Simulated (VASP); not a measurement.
Consider the following.

```
LiF
1.0
    2.86876     0.00000     0.00000
    0.00000     4.05704     0.00000
    0.00000     0.00000    29.44442
Li F
10 10
Direct
  0.00000   0.00000   0.28577
  0.50000   0.50000   0.32527
  0.00000   0.00000   0.37903
  0.50000   0.50000   0.42623
  0.00000   0.00000   0.47574
  0.50000   0.50000   0.52426
  0.00000   0.00000   0.57377
  0.50000   0.50000   0.62097
  0.00000   0.00000   0.67473
  0.50000   0.50000   0.71423
  0.50000   0.00000   0.32765
  0.00000   0.50000   0.28130
  0.50000   0.00000   0.42648
  0.00000   0.50000   0.37799
  0.50000   0.00000   0.52425
  0.00000   0.50000   0.47575
  0.50000   0.00000   0.62201
  0.00000   0.50000   0.57352
  0.50000   0.00000   0.71870
  0.00000   0.50000   0.67235
```

Level of theory: PBE GGA, VASP's PBE PAW potentials (set 64) (plane waves; VASP). Numerical set-up: PREC = Normal, LREAL = Auto, 450 eV cut-off, 7×5×1 Γ-centred mesh, Gaussian smearing of 0.050 eV, potentials Li_sv F.

Predict the energy per atom (σ→0), band gap (on the k-mesh) with the smallest direct gap where there is one.

```
Item                                         Result
-----------------------------------  --------------
band gap (on the k-mesh)                    6.11 eV
smallest direct gap (on the k-mesh)         6.11 eV
energy per atom (σ→0)                -4.772 eV/atom
```

The cell is a thin slab with vacuum, built from LiF (rock salt): (110) face.
